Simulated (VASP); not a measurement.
Level of theory: modified Becke-Johnson potential (mBJ), VASP's PBE PAW potentials (set 64) (plane waves; VASP).

A VASP calculation is set up with these files.

KPOINTS:
```
Automatic mesh
0
Gamma
4 6 6
0 0 0
```

File KPOINTS_OPT:
```
k-points along high-symmetry lines
15
Line-mode
Reciprocal
  0.000000   0.000000   0.000000 ! GAMMA
  0.500000   0.500000   0.000000 ! S

  0.000000   0.000000   0.000000 ! GAMMA
  0.000000   0.000000   0.500000 ! Z

  0.000000   0.000000   0.000000 ! GAMMA
  0.500000   0.000000   0.000000 ! X

  0.000000   0.000000   0.000000 ! GAMMA
  0.000000   0.500000   0.000000 ! Y

  0.000000   0.000000   0.000000 ! GAMMA
  0.500000   0.000000   0.500000 ! U

  0.000000   0.000000   0.000000 ! GAMMA
  0.000000   0.500000   0.500000 ! T

  0.500000   0.500000   0.000000 ! S
  0.500000   0.500000   0.500000 ! R

  0.000000   0.000000   0.500000 ! Z
  0.500000   0.500000   0.500000 ! R
```

**INCAR**
```
ALGO = Normal
EDIFF = 1E-6
ENCUT = 400
ISIF = 0
ISMEAR = 0
LASPH = .TRUE.
LCHARG = .FALSE.
LMIXTAU = .TRUE.
LORBIT = 11
LREAL = .FALSE.
LWAVE = .FALSE.
METAGGA = MBJ
NELM = 200
PREC = Accurate
SIGMA = 0.05
SYSTEM = Si
```

File POSCAR:
```
Si
1
    5.4655091320     0.0000000000     0.0000000000
    0.0000000000     3.8537688080     0.0000000000
    0.0000000000     0.0000000000     3.8373451605
Si
4
Direct
  0.9997132064   0.0000000000   0.0000000000
  0.2502867936   0.0000000000   0.5000000000
  0.4997132064   0.5000000000   0.5000000000
  0.7502867936   0.5000000000   0.0000000000
```

POTCAR, in this order: Si (PBE.64 set). Program: vasp_std. Read from the step before: WAVECAR.

Output

**OSZICAR**
```
       N       E                     dE             d eps       ncg     rms          rms(c)
DAV:   1     0.958204813473E+02    0.95820E+02   -0.41401E+00  1152   0.209E+01    0.399E+00
DAV:   2     0.960276367297E+02    0.20716E+00   -0.54309E-01  1152   0.629E+00    0.234E+00
DAV:   3     0.965178996186E+02    0.49026E+00   -0.36388E-02  1404   0.154E+00    0.998E-01
DAV:   4     0.969526043484E+02    0.43470E+00   -0.67671E-02  1168   0.209E+00    0.303E-01
DAV:   5     0.969663679997E+02    0.13764E-01   -0.52246E-02  1168   0.192E+00    0.192E-01
DAV:   6     0.970026341080E+02    0.36266E-01   -0.17230E-02  1168   0.109E+00    0.145E-01
DAV:   7     0.970832186708E+02    0.80585E-01   -0.22928E-03  1256   0.460E-01    0.395E-02
DAV:   8     0.970727144068E+02   -0.10504E-01   -0.29644E-03  1180   0.436E-01    0.635E-02
DAV:   9     0.971097927291E+02    0.37078E-01   -0.84514E-04  1220   0.221E-01    0.414E-02
DAV:  10     0.970910796507E+02   -0.18713E-01   -0.58692E-04  1184   0.173E-01    0.302E-02
DAV:  11     0.971041617173E+02    0.13082E-01   -0.81623E-05  1252   0.656E-02    0.677E-03
DAV:  12     0.970973017083E+02   -0.68600E-02   -0.36394E-05  1224   0.462E-02    0.145E-02
DAV:  13     0.971018803779E+02    0.45787E-02   -0.11559E-05  1272   0.242E-02    0.127E-03
DAV:  14     0.971022534022E+02    0.37302E-03   -0.39849E-06  1260   0.141E-02    0.211E-03
DAV:  15     0.971023934051E+02    0.14000E-03   -0.95669E-08   688   0.267E-03    0.194E-03
DAV:  16     0.971029722644E+02    0.57886E-03   -0.51691E-08   656   0.176E-03    0.640E-04
DAV:  17     0.971031470838E+02    0.17482E-03   -0.26374E-08   652   0.149E-03    0.415E-04
DAV:  18     0.971032856948E+02    0.13861E-03   -0.51898E-09   648   0.673E-04    0.237E-04
DAV:  19     0.971033135708E+02    0.27876E-04   -0.14871E-09   648   0.357E-04    0.224E-04
DAV:  20     0.971033159685E+02    0.23977E-05   -0.28234E-10   648   0.156E-04    0.207E-04
DAV:  21     0.971033497999E+02    0.33831E-04   -0.18288E-10   644   0.124E-04    0.129E-04
DAV:  22     0.971034165517E+02    0.66752E-04   -0.16364E-10   628   0.122E-04    0.247E-05
DAV:  23     0.971034157232E+02   -0.82853E-06   -0.25558E-10   616   0.151E-04
   1 F= 0.97103416E+02 E0= 0.97103416E+02  d E =-.368361E-15
       N       E                     dE             ncg
       N       E                     dE             ncg
       N       E                     dE             ncg
```

OUTCAR:
```
------------------------ aborting loop because EDIFF is reached ----------------------------------------
  volume of cell :       80.83
      direct lattice vectors                 reciprocal lattice vectors
     5.465509132  0.000000000  0.000000000     0.182965571  0.000000000  0.000000000
     0.000000000  3.853768808  0.000000000     0.000000000  0.259486246  0.000000000
     0.000000000  0.000000000  3.837345160     0.000000000  0.000000000  0.260596834
 POSITION                                       TOTAL-FORCE (eV/Angst)
 -----------------------------------------------------------------------------------
      5.46394      0.00000      0.00000         0.050161     -0.000000      0.000000
      1.36794      0.00000      1.91867        -0.050161      0.000000      0.000000
      2.73119      1.92688      1.91867         0.050161      0.000000      0.000000
      4.10070      1.92688      0.00000        -0.050161     -0.000000      0.000000
 -----------------------------------------------------------------------------------
    total drift:                               -0.000000     -0.000000     -0.000000
  FREE ENERGIE OF THE ION-ELECTRON SYSTEM (eV)
  ---------------------------------------------------
  free  energy   TOTEN  =        97.1034157232 eV

  energy  without entropy=       97.1034157232  energy(sigma->0) =       97.10341572

     CMBJ =    1.0000

     CMBJA=   -0.0120

     CMBJB=    1.0230

     CMBJE=    0.5000

    CMBJ =    1.1316

 total charge

# of ion       s       p       d       tot
------------------------------------------
    1        0.667   0.918   0.000   1.585
    2        0.667   0.918   0.000   1.585
    3        0.667   0.918   0.000   1.585
    4        0.667   0.918   0.000   1.585
--------------------------------------------------
tot          2.670   3.671   0.000   6.341
```
(Selected blocks of OUTCAR.)

**OUTCAR**
```
 val. band max:        5.2909374515   @ k =   0.0000   0.0000   0.0000

 cond. band min:       6.5992711866   @ k =   0.2500   0.0000   0.0000


 Fermi energy:         5.5507433038

 k-point     1 :       0.0000    0.0000    0.0000
  band No.  band energies     occupation
      1      -6.4487      2.00000
      2      -2.3882      2.00000
      3      -2.3714      2.00000
      4       2.5541      2.00000
      5       2.6101      2.00000
      6       5.2327      2.00000
      7       5.2485      2.00000
      8       5.2909      2.00000
      9       6.6876      0.00000
     10       6.7507      0.00000
     11       8.4267      0.00000
     12       8.4692      0.00000

 k-point     2 :       0.2500    0.0000    0.0000
  band No.  band energies     occupation
      1      -6.1811      2.00000
      2      -4.0996      2.00000
      3      -0.3367      2.00000
      4       2.7969      2.00000
      5       2.8521      2.00000
      6       4.0093      2.00000
      7       4.5355      2.00000
      8       4.5834      2.00000
      9       6.5993      0.00000
     10       7.5604      0.00000
     11       7.9356      0.00000
     12       9.4983      0.00000

 k-point     3 :       0.5000    0.0000    0.0000
  band No.  band energies     occupation
      1      -5.3876      2.00000
      2      -5.3876      2.00000
      3       1.8701      2.00000
      4       1.8701      2.00000
      5       3.4998      2.00000
      6       3.4998      2.00000
      7       3.5526      2.00000
      8       3.5526      2.00000
      9       7.0843      0.00000
     10       7.0843      0.00000
     11       9.1386      0.00000
     12       9.1386      0.00000

 k-point     4 :       0.0000    0.1667    0.0000
  band No.  band energies     occupation
      1      -6.2107      2.00000
      2      -2.5364      2.00000
      3      -2.1099      2.00000
      4       1.6758      2.00000
      5       2.7968      2.00000
      6       3.7883      2.00000
...
```

mBJ is a potential without an energy functional, so only the levels count. The band edges printed above are those of the 4×6×6 mesh alone. Along the KPOINTS_OPT lines the conduction band minimum is lower, at 6.523 eV on Γ–T, which gives a gap of 1.23 eV.

The compound is Si in the diamond structure. This cell is that of a (110) film, strained slightly from cubic to orthorhombic.
